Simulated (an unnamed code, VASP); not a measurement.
# AlN: VASP beside the unnamed code, part 2 of 3

One calculation is typed for both programs; each brings its own data sets and cutoff. How far apart do they land? The cell is generated by rule, not measured, and may not be a known phase. The cell is taken from a series of runs on this material, whose earlier steps may have relaxed or scaled it; both programs get it as it stands.

VASP 6.6.1 and the unnamed code.

So far: Starting point; VASP: zone-centre phonons, LDA.

### 2. VASP: zone-centre phonons, LDA (continued)

Level of this step: LDA; plane waves and PAW (Al, N); invented cell (VASP).

OUTCAR, selected parts (step 2):

```text
ion  position               nearest neighbor table
   1  0.250  0.250  0.000-   5 1.87   6 1.87   7 1.87   8 1.87   2 2.57   2 2.57   4 2.61   3 2.61

  LATTYP: Found a base centered orthorhombic cell.
 ALAT       =     5.1369498522
 B/A-ratio  =     2.0337504374
 C/A-ratio  =     0.6839182767

 Subroutine GETGRP returns: Found  8 space group operations
 (whereof  4 operations were pure point group operations)

The static configuration has the point symmetry C_2h.
 The point group associated with its full space group is D_2h.

 Found     65 irreducible k-points:

   k-points           NKPTS =     65   k-points in BZ     NKDIM =     65   number of bands    NBANDS=     24

   dimension x,y,z NGX =    48 NGY =   48 NGZ =   28
   dimension x,y,z NGXF=    96 NGYF=   96 NGZF=   56

   ENCUT  =  600.0 eV  44.10 Ry    6.64 a.u.  11.63 11.63  7.02*2*pi/ulx,y,z

   NELECT =      32.0000    total number of electrons

 k-points in reciprocal lattice and weights: Automatic mesh
   0.00000000  0.00000000  0.00000000       0.003
   0.16666667  0.00000000  0.00000000       0.014
   0.33333333  0.00000000  0.00000000       0.014
   0.50000000  0.00000000  0.00000000       0.007
   0.16666667  0.16666667  0.00000000       0.007
   0.33333333  0.16666667  0.00000000       0.014
   0.50000000  0.16666667  0.00000000       0.014
  -0.33333333  0.16666667  0.00000000       0.014
  -0.16666667  0.16666667  0.00000000       0.007
[...]
-0.33333333  0.33333333  0.50000000       0.007
   0.50000000  0.50000000  0.50000000       0.003

 average (electrostatic) potential at core
       1 -71.6596       2 -71.6596       3 -72.0140       4 -72.0140       5 -61.1345
       6 -61.1345       7 -61.1345       8 -61.1345

[...]
1 f  =   25.535430 THz   160.443839 2PiTHz  851.770260 cm-1   105.606005 meV
             X         Y         Z           dx          dy          dz
      1.284237  0.000000  0.000000    -0.000000    0.000000   -0.000000
      3.852712  0.000000  0.000000     0.000000   -0.000000   -0.000000
      1.284237 -2.611819  0.000000    -0.000000   -0.000000    0.000000
      1.284237  2.611819  0.000000     0.000000    0.000000   -0.000000
      2.568475 -3.935180  3.064091     0.000000   -0.498411    0.039834
      2.568475  1.288457  0.449163    -0.000000   -0.498411   -0.039834
      2.568475  3.935180  0.449163    -0.000000    0.498411   -0.039834
      2.568475 -1.288457  3.064091     0.000000    0.498411    0.039834

   2 f  =   24.943330 THz   156.723566 2PiTHz  832.019938 cm-1   103.157279 meV
             X         Y         Z           dx          dy          dz
      1.284237  0.000000  0.000000     0.000000   -0.214684   -0.000000
      3.852712  0.000000  0.000000    -0.000000    0.214684    0.000000
      1.284237 -2.611819  0.000000    -0.000000    0.000000   -0.000000
      1.284237  2.611819  0.000000    -0.000000   -0.000000    0.000000
      2.568475 -3.935180  3.064091    -0.476398   -0.000000    0.000000
      2.568475  1.288457  0.449163     0.476398   -0.000000   -0.000000
      2.568475  3.935180  0.449163     0.476398    0.000000    0.000000
      2.568475 -1.288457  3.064091    -0.476398    0.000000    0.000000

   3 f  =   24.467477 THz   153.733694 2PiTHz  816.147194 cm-1   101.189310 meV
             X         Y         Z           dx          dy          dz
      1.284237  0.000000  0.000000    -0.000000    0.000000   -0.000000
      3.852712  0.000000  0.000000     0.000000   -0.000000   -0.000000
      1.284237 -2.611819  0.000000    -0.000000    0.168373   -0.000000
      1.284237  2.611819  0.000000     0.000000   -0.168373    0.000000
      2.568475 -3.935180  3.064091     0.485619   -0.000000    0.000000
      2.568475  1.288457  0.449163    -0.485619   -0.000000    0.000000
      2.568475  3.935180  0.449163     0.485619    0.000000   -0.000000
      2.568475 -1.288457  3.064091    -0.485619    0.000000    0.000000

   4 f  =   22.783873 THz   143.155293 2PiTHz  759.988184 cm-1    94.226483 meV
             X         Y         Z           dx          dy          dz
      1.284237  0.000000  0.000000     0.000000   -0.000000    0.082512
      3.852712  0.000000  0.000000    -0.000000   -0.000000    0.082512
      1.284237 -2.611819  0.000000     0.202688    0.000000   -0.058966
      1.284237  2.611819  0.000000    -0.202688    0.000000   -0.058966
      2.568475 -3.935180  3.064091     0.000000    0.473339   -0.016325
      2.568475  1.288457  0.449163    -0.000000   -0.473339   -0.016325
      2.568475  3.935180  0.449163     0.000000    0.473339   -0.016325
      2.568475 -1.288457  3.064091    -0.000000   -0.473339   -0.016325

   5 f  =   21.871458 THz   137.422423 2PiTHz  729.553308 cm-1    90.453041 meV
             X         Y         Z           dx          dy          dz
      1.284237  0.000000  0.000000     0.349590   -0.000000   -0.000000
      3.852712  0.000000  0.000000    -0.349590   -0.000000   -0.000000
      1.284237 -2.611819  0.000000    -0.000000    0.000000    0.000000
      1.284237  2.611819  0.000000    -0.000000    0.000000    0.000000
      2.568475 -3.935180  3.064091     0.000000    0.428582   -0.072187
      2.568475  1.288457  0.449163     0.000000   -0.428582   -0.072187
      2.568475  3.935180  0.449163     0.000000   -0.428582    0.072187
      2.568475 -1.288457  3.064091     0.000000    0.428582    0.072187

   6 f  =   21.593705 THz   135.677249 2PiTHz  720.288464 cm-1    89.304348 meV
             X         Y         Z           dx          dy          dz
      1.284237  0.000000  0.000000    -0.000000   -0.576519   -0.000000
      3.852712  0.000000  0.000000     0.000000   -0.576519   -0.000000
      1.284237 -2.611819  0.000000    -0.000000    0.295127    0.000000
      1.284237  2.611819  0.000000     0.000000    0.295127    0.000000
      2.568475 -3.935180  3.064091    -0.000000    0.195328   -0.045933
      2.568475  1.288457  0.449163     0.000000    0.195328    0.045933
      2.568475  3.935180  0.449163     0.000000    0.195328   -0.045933
      2.568475 -1.288457  3.064091     0.000000    0.195328    0.045933

   7 f  =   20.953293 THz   131.653426 2PiTHz  698.926637 cm-1    86.655820 meV
             X         Y         Z           dx          dy          dz
      1.284237  0.000000  0.000000     0.325377    0.000000   -0.000000
      3.852712  0.000000  0.000000     0.325377    0.000000    0.000000
      1.284237 -2.611819  0.000000     0.255248    0.000000   -0.064668
      1.284237  2.611819  0.000000     0.255248    0.000000    0.064668
      2.568475 -3.935180  3.064091    -0.402987   -0.000000   -0.000000
      2.568475  1.288457  0.449163    -0.402987   -0.000000   -0.000000
      2.568475  3.935180  0.449163    -0.402987   -0.000000    0.000000
      2.568475 -1.288457  3.064091    -0.402987   -0.000000    0.000000

   8 f  =   20.595022 THz   129.402342 2PiTHz  686.976002 cm-1    85.174131 meV
             X         Y         Z           dx          dy          dz
      1.284237  0.000000  0.000000    -0.000000    0.015351   -0.000000
      3.852712  0.000000  0.000000    -0.000000    0.015351   -0.000000
      1.284237 -2.611819  0.000000    -0.000000    0.496740    0.000000
      1.284237  2.611819  0.000000     0.000000    0.496740   -0.000000
      2.568475 -3.935180  3.064091     0.000000   -0.355471   -0.012137
      2.568475  1.288457  0.449163     0.000000   -0.355471    0.012137
      2.568475  3.935180  0.449163     0.000000   -0.355471   -0.012137
      2.568475 -1.288457  3.064091     0.000000   -0.355471    0.012137

   9 f  =   18.272819 THz   114.811506 2PiTHz  609.515626 cm-1    75.570272 meV
             X         Y         Z           dx          dy          dz
      1.284237  0.000000  0.000000     0.000000    0.000000   -0.091639
      3.852712  0.000000  0.000000    -0.000000    0.000000   -0.091639
      1.284237 -2.611819  0.000000     0.654649    0.000000   -0.065166
      1.284237  2.611819  0.000000    -0.654649   -0.000000   -0.065166
      2.568475 -3.935180  3.064091     0.000000   -0.132482    0.108831
      2.568475  1.288457  0.449163     0.000000    0.132482    0.108831
      2.568475  3.935180  0.449163    -0.000000   -0.132482    0.108831
      2.568475 -1.288457  3.064091    -0.000000    0.132482    0.108831

  10 f  =   17.798267 THz   111.829809 2PiTHz  593.686279 cm-1    73.607684 meV
             X         Y         Z           dx          dy          dz
      1.284237  0.000000  0.000000     0.610309   -0.000000    0.000000
      3.852712  0.000000  0.000000    -0.610309   -0.000000    0.000000
      1.284237 -2.611819  0.000000    -0.000000   -0.000000    0.000000
      1.284237  2.611819  0.000000     0.000000   -0.000000    0.000000
      2.568475 -3.935180  3.064091     0.000000   -0.251890   -0.017686
      2.568475  1.288457  0.449163     0.000000    0.251890   -0.017686
      2.568475  3.935180  0.449163    -0.000000    0.251890    0.017686
      2.568475 -1.288457  3.064091     0.000000   -0.251890    0.017686

  11 f  =   15.310020 THz    96.195691 2PiTHz  510.687289 cm-1    63.317126 meV
             X         Y         Z           dx          dy          dz
      1.284237  0.000000  0.000000     0.000000    0.000000    0.173706
      3.852712  0.000000  0.000000     0.000000   -0.000000   -0.173706
      1.284237 -2.611819  0.000000    -0.000000   -0.000000    0.000000
      1.284237  2.611819  0.000000    -0.000000    0.000000   -0.000000
    [... 145 further lines ...]
      2.568475  3.935180  0.449163     0.000000    0.292231   -0.000114
      2.568475 -1.288457  3.064091     0.000000    0.292231    0.000114

 MACROSCOPIC STATIC DIELECTRIC TENSOR IONIC CONTRIBUTION
 ------------------------------------------------------
           4.946066    -0.000000     0.000000
          -0.000000     4.806310    -0.000000
           0.000000     0.000000     3.465572
 ------------------------------------------------------

 ELASTIC MODULI CONTR FROM IONIC RELAXATION (kBar)
 Direction    XX          YY          ZZ          XY          YZ          ZX
 --------------------------------------------------------------------------------
 XX       -1749.1317  -1153.3761   -666.6580      0.0000      0.0000     -0.0000
 YY       -1153.3761   -784.8062   -436.2493      0.0000      0.0000     -0.0000
 ZZ        -666.6580   -436.2493   -254.5486      0.0000      0.0000     -0.0000
 XY           0.0000      0.0000      0.0000   -538.7098      0.0000     -0.0000
 YZ           0.0000      0.0000      0.0000      0.0000   -411.9663     -0.0000
 ZX          -0.0000     -0.0000     -0.0000     -0.0000     -0.0000   -403.6992
 --------------------------------------------------------------------------------

 PIEZOELECTRIC TENSOR IONIC CONTR  for field in x, y, z        (C/m^2)
          XX          YY          ZZ          XY          YZ          ZX
  --------------------------------------------------------------------------------
  x     0.00000     0.00000     0.00000     0.00000    -0.00000     0.00000
  y    -0.00000    -0.00000    -0.00000    -0.00000    -0.00000     0.00000
  z    -0.00000    -0.00000    -0.00000    -0.00000     0.00000     0.00000
```

The gap is read on the k-mesh alone, so it is an upper bound where the band edges lie off the mesh. Energies printed during the response cycles are not total energies of the cell. The dielectric response converges more slowly with the mesh than energies do, so tensor and charges may still move on a finer one.

(Part 2 of 3 ends here.)

[Lines on the potential files, build, host, timing and source positions are cut from VASP's logs without a mark.]

[Logs are printed without paths, hosts, clocks, repeated set-up lines and the standing remarks that a program may print on its own settings, such as how far it seeks lower states.]

[Hosts, paths, dates, database ids (printed as entryN), source tags and the programs' standing remarks are cut or masked in the printed files.]
